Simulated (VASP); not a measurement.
Method: PBE GGA, VASP's PBE PAW potentials (set 64) (plane waves; VASP).

A VASP calculation is set up with these files.

**INCAR**
```
! general
SYSTEM =Mg2Sn
PREC   =Accurate
ENCUT  =400
LREAL  =.False.
LASPH  =.True.

! electronic loop
EDIFF  =1E-6
NELM   =100
ALGO   =Normal
LMAXMIX=4

! smearing
ISMEAR =2
SIGMA  =0.2

! functional
GGA    =PE

! ions
ISIF   =2

! output
LWAVE  =.False.
LCHARG =.False.
```

**KPOINTS**
```
Automatic mesh
0
Gamma
6 6 6
0 0 0
```

POSCAR:
```
Mg2Sn
1
    0.0000000000     3.3800000000     3.3800000000
    3.3800000000     0.0000000000     3.3800000000
    3.3800000000     3.3800000000     0.0000000000
Mg Sn
2 1
Direct
  0.2500000000   0.2500000000   0.2500000000
  0.7500000000   0.7500000000   0.7500000000
  0.0000000000   0.0000000000   0.0000000000
```

POTCAR, in this order: Mg Sn_d (PBE.64 set). Program: vasp_std.

Unless said otherwise, spin-orbit coupling is left out, though it shifts the bands of the heavy elements here.

### Question
Predict the energy per atom (σ→0), band gap (on the k-mesh).

### Answer

| Property | Value |
|---|---|
| energy per atom (σ→0) | -2.467 eV/atom |
| band gap (on the k-mesh) | none (metal, semimetal or under 0.01 eV) |

**OSZICAR**
```
...
DAV:   6    -0.746234922559E+01    0.23841E+00   -0.27059E-01   501   0.237E+00    0.183E+00
DAV:   7    -0.739948072078E+01    0.62869E-01   -0.21181E-01   486   0.315E+00    0.478E-01
DAV:   8    -0.740106881706E+01   -0.15881E-02   -0.14005E-02   491   0.162E+00    0.171E-01
DAV:   9    -0.740133476093E+01   -0.26594E-03   -0.82956E-04   496   0.405E-01    0.257E-02
DAV:  10    -0.740136063142E+01   -0.25870E-04   -0.57527E-05   502   0.539E-02    0.104E-02
DAV:  11    -0.740137205751E+01   -0.11426E-04   -0.22262E-05   479   0.365E-02    0.410E-03
DAV:  12    -0.740137222029E+01   -0.16278E-06   -0.35889E-07   373   0.921E-03
   1 F= -.74013722E+01 E0= -.74019389E+01  d E =0.226678E-02
```

The compound is Mg2Sn in the antifluorite structure. The cell was not relaxed at this level. The run is one of a series of settings (ISMEAR = 2, SIGMA = 0.2 against the base run), some of them coarse on purpose.
